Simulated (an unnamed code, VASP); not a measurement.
# Ti9Al44O84 (glassy 29TiO2-71Al2O3 (mol %)): VASP beside the unnamed code, part 2 of 2

Wanted: the spread between two codes on one cell, functional and k mesh. Of the first pair: The structure shown is the start of the unnamed-code relaxation below; VASP solves that cell, so the two are compared at the walk's first step.

VASP 6.6.1 and the unnamed code.

So far. Step 4 (Side by side): The forces differ by 49 meV/Å r.m.s., which is 4.7 % of the r.m.s. force of 1.049 eV/Å (both taken over all components). Step 5 (unnamed code: relaxation, LDA): This is the run of step 2 again, met here at its other cell.

**6. VASP: single point, LDA, relaxed cell, pair 2**

Level of this step: LDA, no spin polarisation; plane waves and PAW (Ti_sv, Al, O) (VASP).

The same cell, functional (in two slightly different forms) and mesh now go to VASP, with its own data sets.

The input, INCAR:

```
SYSTEM = Ti9Al44O84
PREC = Accurate
ENCUT = 600
EDIFF = 1E-06
NELM = 120
ISMEAR = 0
SIGMA = 0.01
LREAL = Auto
ALGO = Normal
GGA = PW92
NBANDS = 480
LASPH = .TRUE.
LORBIT = 11
LWAVE = .FALSE.
LCHARG = .FALSE.
ISIF = 2
GGA_COMPAT = .FALSE.
EFERMI = MIDGAP
NCORE = 4
```

The input, POSCAR:

```
Ti9Al44O84
1.0
   11.3579230000      0.1088720000      0.0837130000
    0.1088720000     11.2128880000     -0.0061280000
    0.0837130000     -0.0061280000     11.6825880000
Ti Al O
9 44 84
Direct
    0.4492000000      0.7904700000      0.4067900000
    0.3363400000      0.5177000000      0.8287000000
    0.1456100000      0.7592100000      0.4398000000
    0.7939100000      0.4212200000      0.5578900000
    0.2604500000      0.3512400000      0.0634600000
    0.8240300000      0.7225400000      0.5191300000
    0.3441900000      0.1107600000      0.1731400000
    0.4577900000      0.5062100000      0.3375300000
    0.0079700000      0.9489700000      0.2136100000
    0.4205900000      0.6129500000      0.0553600000
    0.9860000000      0.1740100000      0.6198300000
    0.8119700000      0.5815400000      0.1995600000
    0.9258500000      0.5259800000      0.7814300000
    0.7366200000      0.0588800000      0.1629500000
    0.7290000000      0.7393700000      0.7895700000
    0.1452400000      0.7364400000      0.9269900000
    0.6070200000      0.4698400000      0.1298100000
    0.7389300000      0.5088600000      0.9366500000
    0.2063200000      0.5720000000      0.2212700000
    0.7491700000      0.9611300000      0.9371200000
    0.6573400000      0.7501800000      0.0492000000
    0.6119300000      0.1352600000      0.6084200000
    0.5090500000      0.9606100000      0.0528000000
    0.6501300000      0.9816400000      0.4227300000
    0.4426200000      0.7862300000      0.8900100000
    0.3533600000      0.7466100000      0.6449400000
    0.2461300000      0.9273700000      0.8249400000
    0.5165800000      0.2996600000      0.4669100000
    0.0015500000      0.5256600000      0.0560900000
    0.1513000000      0.0483900000      0.3973300000
[... 101 atom lines left out ...]
    0.4205200000      0.6343600000      0.9038200000
    0.0034300000      0.6151000000      0.6956100000
    0.1475800000      0.3631800000      0.5078400000
    0.5764400000      0.7713300000      0.7765300000
    0.3175500000      0.0718100000      0.8520600000
    0.3694700000      0.2935500000      0.1634100000
```

The input, KPOINTS:

```
Automatic mesh
0
Gamma
1 1 1
0 0 0
```

Potentials, in the order of the species: Ti_sv, Al and O (LDA family, release 64).

On the command line:

```sh
$ mpirun -np 16 vasp_gam
```

Numbers of over 12 decimals in the logs are rounded to 6 here.

The log of the run:

```text
[banner, memory and clock lines left out]
running   16 mpi-ranks, on    1 nodes
[...]
[... a notice as in an earlier step ...]

 LDA part: xc-table for (Slater(with rela. corr.)+PW92), standard interpolation
 POSCAR, INCAR and KPOINTS ok, starting setup
[...]
entering main loop
       N       E                     dE             d eps       ncg     rms          rms(c)
DAV:   1     0.959010943322E+04    0.95901E+04   -0.45809E+05   960   0.183E+03
DAV:   2     0.865145885377E+02   -0.95036E+04   -0.89052E+04  1096   0.473E+02
DAV:   3    -0.125499367740E+04   -0.13415E+04   -0.13167E+04  1080   0.189E+02
DAV:   4    -0.134013541284E+04   -0.85142E+02   -0.84751E+02  1360   0.479E+01
[...]
DAV:  18    -0.114672844720E+04    0.32981E-05   -0.23141E-05  1400   0.145E-02    0.112E-02
DAV:  19    -0.114672844579E+04    0.14050E-05   -0.12276E-05  1392   0.963E-03    0.616E-03
DAV:  20    -0.114672844511E+04    0.68065E-06   -0.24575E-06   792   0.434E-03
   1 F= -.11467284E+04 E0= -.11467284E+04  d E =0.000000E+00
```

Parts of OUTCAR (step 6):

```text
  Total        5.1654325      5.0725189      5.0941716     -0.0380178     -0.3704746     -0.3136323
  in kB        5.5632084      5.4631397      5.4864599     -0.0409454     -0.3990038     -0.3377843
  external PRESSURE =       5.5042693 kB  Pullay stress =       0.0000000 kB

 POSITION                                       TOTAL-FORCE (eV/Angst)
[...]
10.63894      5.41462      5.34194        -0.021142      0.046626      0.011261
      5.38392      5.16314      5.80671        -0.014223     -0.000238     -0.000414
     11.01328      6.21499      2.56881         0.066082     -0.021798     -0.008539
      5.77350      1.41758      0.79952        -0.003177      0.022221      0.022326
      1.28583     10.12080      4.56118        -0.064276      0.065617     -0.056621
     10.57937      9.44771      3.10051        -0.066082     -0.156984      0.051814
      8.16878      0.31323      6.60570         0.009063     -0.013839     -0.050811
      8.85114      6.66465      6.62854        -0.100588     -0.124766      0.066101
     10.15455      0.54526      1.57406         0.001806      0.018038     -0.021447
      8.10209     11.03456      9.29373        -0.005468      0.012432      0.030429
      7.96181      4.20641     10.28801        -0.047527     -0.000599      0.028139
      2.61947      5.24974      8.28656         0.020594      0.017685      0.004136
      5.83925     10.60152      4.52929        -0.004458      0.082226     -0.012231
      7.16676      6.54902      0.25699        -0.047131      0.067470      0.007157
[...]
-----------------------------------------------------------------------------------
    total drift:                               -0.000433      0.041538     -0.018909

  FREE ENERGIE OF THE ION-ELECTRON SYSTEM (eV)
  ---------------------------------------------------
  free  energy   TOTEN  =     -1146.7284451120 eV

  energy  without entropy=    -1146.7284451120  energy(sigma->0) =    -1146.72844511

[... 1 part as in an earlier step ...]

[... 2 further parts left out ...]
[key lines of the parts left out:]
E-fermi :   5.0216
```

The run ends at a pressure of 0.55 GPa, with forces up to 0.18 eV/Å.

**7. Comparison**

What differs besides the data sets and the points named for the pairs above, as far as they apply: the cutoff is 420 eV in the unnamed code and 600 eV in VASP (PREC = Accurate, projectors in real space). Total energies have different zeros and are not compared.

Compared:

| quantity | unnamed code | VASP | difference |
| --- | --- | --- | --- |
| pressure (GPa) | 0.02 | 0.55 | -0.53 |
| gap on the k mesh (eV) | 2.954 | 2.928 | +0.026 |

Forces on 7 of the 137 atoms, those with the largest forces and the largest differences (eV/Å; atoms numbered as in POSCAR):

```
atom        unnamed x, y, z           VASP x, y, z
 Ti1  -0.010, 0.006, -0.004   0.053, 0.028, -0.158
 Ti3   0.009, -0.002, 0.003  -0.006, -0.091, 0.095
 Ti6   0.002, 0.018, -0.002   0.039, 0.171, -0.003
 Ti9    0.002, 0.008, 0.002   0.036, 0.126, -0.010
 O66   0.003, -0.001, 0.011    0.088, 0.023, 0.137
 O78   0.004, -0.004, 0.002  -0.066, -0.157, 0.052
 O80  -0.012, -0.007, 0.005  -0.101, -0.125, 0.066
```

The forces differ by 37 meV/Å r.m.s., where the r.m.s. force is 0.005 eV/Å in the unnamed code and 0.038 eV/Å in VASP: the atoms lie near their places of rest in the unnamed code, so a percentage would say little (all taken over all components). A gap on the mesh is an upper bound, since the band edges may lie between its points.

**8. The unnamed code: relaxation, LDA**

The two programs are compared at the cell with which this relaxation starts, whose forces are those of its first step. The cell compared in this pair holds 1532.25 Å³, against 1487.62 Å³ for the pair before.

The structure compared here is the start of the unnamed-code relaxation; VASP solves that cell, so the two are compared at the walk's first step.

The input, input.yaml:

```yaml
crystal:
  lattice:
    - [11.47038, 0.10995, 0.08454]
    - [0.10995, 11.32392, -0.00619]
    - [0.08454, -0.00619, 11.79827]
  atoms:
    - { symbol: Ti, position: [0.4492, 0.79047, 0.40679] }
    - { symbol: Ti, position: [0.33634, 0.5177, 0.8287] }
    - { symbol: Ti, position: [0.14561, 0.75921, 0.4398] }
    - { symbol: Ti, position: [0.79391, 0.42122, 0.55789] }
    - { symbol: Ti, position: [0.26045, 0.35124, 0.06346] }
    - { symbol: Ti, position: [0.82403, 0.72254, 0.51913] }
    - { symbol: Ti, position: [0.34419, 0.11076, 0.17314] }
    - { symbol: Ti, position: [0.45779, 0.50621, 0.33753] }
    - { symbol: Ti, position: [0.00797, 0.94897, 0.21361] }
    - { symbol: Al, position: [0.42059, 0.61295, 0.05536] }
    - { symbol: Al, position: [0.986, 0.17401, 0.61983] }
    - { symbol: Al, position: [0.81197, 0.58154, 0.19956] }
    - { symbol: Al, position: [0.92585, 0.52598, 0.78143] }
    - { symbol: Al, position: [0.73662, 0.05888, 0.16295] }
    - { symbol: Al, position: [0.729, 0.73937, 0.78957] }
    - { symbol: Al, position: [0.14524, 0.73644, 0.92699] }
    - { symbol: Al, position: [0.60702, 0.46984, 0.12981] }
    - { symbol: Al, position: [0.73893, 0.50886, 0.93665] }
    - { symbol: Al, position: [0.20632, 0.572, 0.22127] }
    - { symbol: Al, position: [0.74917, 0.96113, 0.93712] }
    - { symbol: Al, position: [0.65734, 0.75018, 0.0492] }
    - { symbol: Al, position: [0.61193, 0.13526, 0.60842] }
    - { symbol: Al, position: [0.50905, 0.96061, 0.0528] }
    - { symbol: Al, position: [0.65013, 0.98164, 0.42273] }
    - { symbol: Al, position: [0.44262, 0.78623, 0.89001] }
    - { symbol: Al, position: [0.35336, 0.74661, 0.64494] }
    - { symbol: Al, position: [0.24613, 0.92737, 0.82494] }
    - { symbol: Al, position: [0.51658, 0.29966, 0.46691] }
    - { symbol: Al, position: [0.00155, 0.52566, 0.05609] }
    - { symbol: Al, position: [0.1513, 0.04839, 0.39733] }
[... 101 atom lines left out ...]
    - { symbol: O, position: [0.42052, 0.63436, 0.90382] }
    - { symbol: O, position: [0.00343, 0.6151, 0.69561] }
    - { symbol: O, position: [0.14758, 0.36318, 0.50784] }
    - { symbol: O, position: [0.57644, 0.77133, 0.77653] }
    - { symbol: O, position: [0.31755, 0.07181, 0.85206] }
    - { symbol: O, position: [0.36947, 0.29355, 0.16341] }
kpoints:
  mp_grid: { grid: [1, 1, 1] }
hamiltonian:
  xc: lda
scf:
  occupations: { method: fixed }
output:
  forces: true
  eigenvalues: true
  stress: true
relax:
  f_tol: 0.05
  max_steps: 70
```

On the command line:

```sh
$ dft run input.yaml --threads 4 --pin off --max-ram 8192MiB --backend cpu --events-out ev --progress --plain --runs-dir out
```

The log of the run:

```text
Warning: output.stress: scf.convergence.dr2_threshold = 1e-7 eV (the SCF's general default) is looser than the 1.08e-8 eV advised for a printed stress (1e-10 eV for each atom of the cell: 137, of which 108 are counted). What an SCF threshold leaves in a stress goes as its square root, and in the free energy as the threshold itself, and one threshold admits the most on a small cell: [figures from the program's tests c [...]
[...]
Crystal: 137 atoms, lattice volume = 1532.249 Å³
Basis set: ecut = 420 eV, 29951 PW (Γ)
[...]
- { symbol: O, position: [0.721790, 0.969455, 0.285962] }
    - { symbol: O, position: [0.103389, 0.126517, 0.525485] }
    - { symbol: O, position: [0.785230, 0.601833, 0.819821] }
    - { symbol: O, position: [0.291615, 0.207257, 0.672379] }
    - { symbol: O, position: [0.159094, 0.999412, 0.713959] }
    - { symbol: O, position: [0.734332, 0.724784, 0.174707] }
    - { symbol: O, position: [0.897161, 0.288317, 0.310805] }
[...]
- { symbol: O, position: [0.151860, 0.364477, 0.507325] }
    - { symbol: O, position: [0.572457, 0.772385, 0.779941] }
    - { symbol: O, position: [0.311281, 0.072345, 0.855965] }
    - { symbol: O, position: [0.366858, 0.292642, 0.164082] }
```

Wall time 6.5 min (4 threads of Arm Neoverse V2, shared host); peak memory 2.2 GiB.

**9. VASP: single point, LDA, start cell, pair 3**

The same cell, functional (in two slightly different forms) and mesh now go to VASP, with its own data sets.

Edit INCAR of step 6 so:

```diff
@@ -2,3 +2,3 @@
 PREC = Accurate
-ENCUT = 600
+ENCUT = 520
 EDIFF = 1E-06
```

The input, POSCAR:

```
Ti9Al44O84
1.0
   11.4703800000      0.1099500000      0.0845400000
    0.1099500000     11.3239200000     -0.0061900000
    0.0845400000     -0.0061900000     11.7982700000
Ti Al O
9 44 84
Direct
    0.4492002628      0.7904708317      0.4067899467
    0.3363376538      0.5176961115      0.8287037467
    0.1456136851      0.7592081313      0.4398008621
    0.7939077134      0.4212201395      0.5578860625
    0.2604460849      0.3512438087      0.0634632100
    0.8240328062      0.7225422816      0.5191277029
    0.3441895141      0.1107591822      0.1731429962
    0.4577884909      0.5062076954      0.3375267719
    0.0079685676      0.9489687394      0.2136076267
    0.4205899106      0.6129501807      0.0553587510
    0.9859976439      0.1740056717      0.6198299288
    0.8119686068      0.5815441406      0.1995594212
    0.9258461203      0.5259786586      0.7814268343
    0.7366234568      0.0588768635      0.1629467965
    0.7290043085      0.7393670573      0.7895688654
    0.1452402499      0.7364383450      0.9269901386
    0.6070214727      0.4698427303      0.1298063810
    0.7389263988      0.5088567318      0.9366526606
    0.2063229334      0.5720001953      0.2212695709
    0.7491730687      0.9611273485      0.9371216532
    0.6573416777      0.7501757191      0.0491997490
    0.6119319694      0.1352609521      0.6084200935
    0.5090518036      0.9606087438      0.0527968023
    0.6501293458      0.9816419574      0.4227326912
    0.4426193745      0.7862333137      0.8900074115
    0.3533612066      0.7466089569      0.6449376352
    0.2461292179      0.9273683013      0.8249372701
    0.5165810093      0.2996570151      0.4669060056
    0.0015484838      0.5256639856      0.0560864391
    0.1513018420      0.0483864100      0.3973301555
[... 101 atom lines left out ...]
    0.4205216635      0.6343614464      0.9038168982
    0.0034316967      0.6150987046      0.6956119283
    0.1475831958      0.3631796036      0.5078432176
    0.5764363274      0.7713342697      0.7765327147
    0.3175458608      0.0718090613      0.8520570534
    0.3694742268      0.2935456830      0.1634122373
```

KPOINTS is that of step 6.

On the command line:

```sh
$ mpirun -np 16 vasp_gam
```

The log of the run:

```text
[... set-up lines as in an earlier step ...]
 entering main loop
       N       E                     dE             d eps       ncg     rms          rms(c)
DAV:   1     0.879509489549E+04    0.87951E+04   -0.42262E+05   968   0.163E+03
DAV:   2    -0.363846531012E+02   -0.88315E+04   -0.82917E+04  1104   0.442E+02
DAV:   3    -0.126264869897E+04   -0.12263E+04   -0.12054E+04  1096   0.177E+02
DAV:   4    -0.133892510304E+04   -0.76276E+02   -0.75965E+02  1360   0.445E+01
[...]
DAV:  18    -0.114599495587E+04    0.40426E-05   -0.30242E-05  1392   0.152E-02    0.124E-02
DAV:  19    -0.114599495449E+04    0.13790E-05   -0.14318E-05  1336   0.991E-03    0.711E-03
DAV:  20    -0.114599495364E+04    0.84621E-06   -0.27563E-06   832   0.510E-03
   1 F= -.11459950E+04 E0= -.11459950E+04  d E =0.000000E+00
```

OUTCAR, selected parts (step 9):

```text
  Total      -46.3020025    -45.5913819    -46.0709956      0.3209750      0.7523761      0.0920645
  in kB      -48.4151125    -47.6720609    -48.1735631      0.3356236      0.7867127      0.0962661
  external PRESSURE =     -48.0869122 kB  Pullay stress =       0.0000000 kB

 POSITION                                       TOTAL-FORCE (eV/Angst)
[...]
10.74430      5.46820      5.39480         0.029186     -0.091491     -0.077002
      5.43720      5.21430      5.86420         0.107246     -0.046845     -0.069096
     11.12230      6.27650      2.59420        -0.173279      0.113248     -0.011546
      5.83070      1.43160      0.80740         0.076610     -0.030819      0.021727
      1.29860     10.22100      4.60630         0.154242     -0.076825      0.069882
     10.68410      9.54130      3.13120        -0.037540      0.235821     -0.037698
      8.24970      0.31630      6.67110        -0.123577      0.014341      0.084730
      8.93880      6.73060      6.69420         0.163122      0.024658     -0.097088
     10.25510      0.55070      1.58960        -0.031467      0.019407     -0.003735
      8.18230     11.14380      9.38580         0.023980     -0.140248     -0.029131
      8.04060      4.24810     10.38990         0.109813      0.000263     -0.121527
      2.64540      5.30170      8.36860        -0.023747      0.034711      0.003885
      5.89710     10.70650      4.57410         0.025623     -0.070435      0.139734
      7.23770      6.61390      0.25950         0.151144     -0.117559      0.092799
[...]
-----------------------------------------------------------------------------------
    total drift:                                0.026720      0.035135      0.060887

  FREE ENERGIE OF THE ION-ELECTRON SYSTEM (eV)
  ---------------------------------------------------
  free  energy   TOTEN  =     -1145.9949536406 eV

  energy  without entropy=    -1145.9949536406  energy(sigma->0) =    -1145.99495364

[... 1 part as in an earlier step ...]

[... 2 further parts left out ...]
[key lines of the parts left out:]
E-fermi :   4.7096
```

The run ends at a pressure of -4.81 GPa, with forces up to 0.33 eV/Å.

**10. Differences**

Forces on 8 of the 137 atoms, those with the largest forces and the largest differences (eV/Å; atoms numbered as in POSCAR):

| atom | unnamed code x, y, z | VASP x, y, z |
| --- | --- | --- |
| Ti1 | -0.145, -0.033, 0.312 | -0.089, -0.008, 0.164 |
| Ti6 | -0.071, -0.239, -0.049 | -0.033, -0.095, -0.041 |
| O66 | -0.338, -0.097, -0.305 | -0.258, -0.072, -0.185 |
| O78 | 0.031, 0.382, -0.089 | -0.038, 0.236, -0.038 |
| O89 | -0.286, 0.133, -0.168 | -0.232, 0.109, -0.113 |
| O105 | -0.370, -0.120, 0.043 | -0.275, -0.063, 0.040 |
| O114 | -0.124, -0.246, 0.206 | -0.115, -0.194, 0.169 |
| O133 | 0.182, -0.271, 0.234 | 0.134, -0.208, 0.174 |

The forces differ by 35 meV/Å r.m.s., which is 41.3 % of the r.m.s. force of 0.084 eV/Å (both taken over all components).

**11. Outcome**

```yaml
r_m_s_force_difference_single_point_lda_start_cell_pair_1: 4.7 % of the r.m.s. force
r_m_s_force_difference_single_point_lda_relaxed_cell_pair_2: 37 meV/Å
difference_in_pressure_single_point_lda_relaxed_cell_pair_2: -0.53 GPa
r_m_s_force_difference_single_point_lda_start_cell_pair_3: 35 meV/Å
```

What this shows: The r.m.s. force difference is 37 meV/Å (single point, LDA, relaxed cell, pair 2), beyond the 12 meV/Å picked in this series as the mark of a large difference. What causes the difference of the single point, LDA, start cell, pair 1 pair stays open here. What causes the difference of the single point, LDA, relaxed cell, pair 2 pair stays open here. What causes the difference of the single point, LDA, start cell, pair 3 pair stays open here. 1 further pair of this series is not shown here. Such differences can come from data sets, numerical settings and the points named under the comparisons, not from the functional's error against experiment.

[Lines on the potential files, build, host, timing and source positions are cut from VASP's logs without a mark.]

[Logs are printed without paths, hosts, clocks, repeated set-up lines and the standing remarks that a program may print on its own settings, such as how far it seeks lower states.]

[Hosts, paths, dates, database ids (printed as entryN), source tags and the programs' standing remarks are cut or masked in the printed files.]

[VASP runs that did not converge can be left out without a line of their own.]
